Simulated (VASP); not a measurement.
Input:

```xyz
7
Lattice="-2.7264 2.7264 5.1436 2.7264 -2.7264 5.1436 2.7264 2.7264 -5.1436" Properties=species:S:1:pos:R:3 pbc="T T T"
Mn     2.7264     0.0000     2.5718
Ga     0.0000     2.7264     2.5718
Ga     0.0000     0.0000     5.1436
S      1.4190    -1.3071     6.3673
S      1.4192     1.3074    -1.2237
S      1.3074     4.0335     1.2237
S      1.3071     1.4190     3.9200
```

Method: LDA (Ceperley-Alder, Perdew-Zunger), VASP's LDA PAW potentials (set 64) (plane waves; VASP). Settings: 300 eV cut-off, 3×3×3 Γ-centred mesh, Fermi-Dirac smearing of 0.010 eV, potentials Mn_pv Ga_d S.

At this cut-off the stress carries a Pulay error, which pulls relaxed volumes low. The run has a spin-polarised start. Other spin orders were not tried in this run.

Question: Give the force on each atom (eV/Å).

Answer: 
```tsv
atom	Fx	Fy	Fz
Mn1	0.000	0.000	0.000
Ga2	0.000	0.000	0.000
Ga3	0.000	0.000	0.000
S4	-0.216	-0.192	0.187
S5	-0.192	0.216	-0.187
S6	0.216	0.192	0.187
S7	0.192	-0.216	-0.187
```

Question: Give the stress tensor in GPa (positive for a compressed cell).

Answer: 
```
-3.94   0.00   0.00
 0.00  -3.94   0.00
 0.00   0.00  -3.85
```
The pressure is its mean diagonal, -3.91 GPa.

The structure comes from a computed database's Ga2MnS4 entry (I-4); how it stands against other phases isn't given here. The cell was not relaxed at this level. The k-mesh is coarse (spacing up to 0.54 per Å, 2π included), so the numbers may not be converged in it.
